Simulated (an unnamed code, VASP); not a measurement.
# Two plane-wave programs on Al2C3

The input INCAR:

```
SYSTEM = Al2C3
PREC = Accurate
ENCUT = 600
EDIFF = 1E-7
ISMEAR = 0
SIGMA = 0.1
LREAL = .FALSE.
LASPH = .TRUE.
NELM = 100
ALGO = Normal
ISIF = 3
LWAVE = .FALSE.
LCHARG = .FALSE.
GGA = PE
IBRION = 2
NSW = 90
EDIFFG = -0.04
```

KPOINTS

```
regular mesh
0
G
  4 4 4
  0 0 0
```

The input POSCAR:

```
Al2C3
1.0
    4.4042400900      0.0000000000      0.0000000000
    0.0000000000      4.4042400900      0.0000000000
    0.0000000000      0.0000000000      4.4042400900
Al C
2 3
Direct
    0.5000000000      0.5000000000      0.5000000000
    0.0000000000      0.0000000000      0.0000000000
    0.0000000000      0.5000000000      0.5000000000
    0.5000000000      0.0000000000      0.5000000000
    0.5000000000      0.5000000000      0.0000000000
```

Input for the unnamed code:

```yaml
crystal:
  lattice:
    - [4.40424009, 0.0, 0.0]
    - [0.0, 4.40424009, 0.0]
    - [0.0, 0.0, 4.40424009]
  atoms:
    - { symbol: Al, position: [0.5, 0.5, 0.5] }
    - { symbol: Al, position: [0.0, 0.0, 0.0] }
    - { symbol: C, position: [0.0, 0.5, 0.5] }
    - { symbol: C, position: [0.5, 0.0, 0.5] }
    - { symbol: C, position: [0.5, 0.5, 0.0] }
basis:
  ecutwfc: 420
kpoints:
  mp_grid: { grid: [4, 4, 4] }
hamiltonian:
  xc: pbe
scf:
  occupations: { method: gaussian, width: 0.1 }
  lower_state_search: "off"
output:
  forces: true
  stress: true
  eigenvalues: true
relax:
  adjacent_minimum: "off"
  f_tol: 0.04
  max_steps: 70
  cell: { stress_tol: 0.4 }
```

Alike in both runs: task relaxation of cell and atoms; functional PBE; k mesh 4 × 4 × 4; occupations gaussian, width 0.1 eV; no spin polarisation.

|  | VASP | unnamed code |
| --- | --- | --- |
| version | VASP 6.6.1 | unnamed code |
| potentials or method | VASP PAW PBE potentials, release 64 (Al, C) | scalar-relativistic, plane waves, PAW |
| plane-wave cutoff (eV) | 600 | 420 |
| valence electrons in the cell | 18 | 18 |

```csv
,VASP,unnamed code,unnamed code less VASP
"gap on the k mesh at the Fermi level, each at its own relaxed structure (eV)",none,none,-
relaxed volume (Å³/atom),11.93,11.94,+0.009
relaxed cell length with the largest relative difference (Å),3.907,3.908,+0.0010
energy change over the relaxation (meV/atom),-451,-448,+3.8
```

A gap of «none» marks a metal or a gap that the smearing closes.

Caveats: the volume moved by over 15 % (VASP).

Cost of the runs:

- unnamed code: 9.4 s of wall time on 1 thread of an Intel Xeon at 2.7 GHz, started by `dft run input.yaml --threads 1 --pin off --max-ram 2560MiB --backend cpu --events-out ev --progress --plain --runs-dir out`.

Each run was timed once on a shared host, so it is rough. The unnamed code's time covers its whole relaxation, of 6 steps. The unnamed code was a development build. These times show the scale of the cost.
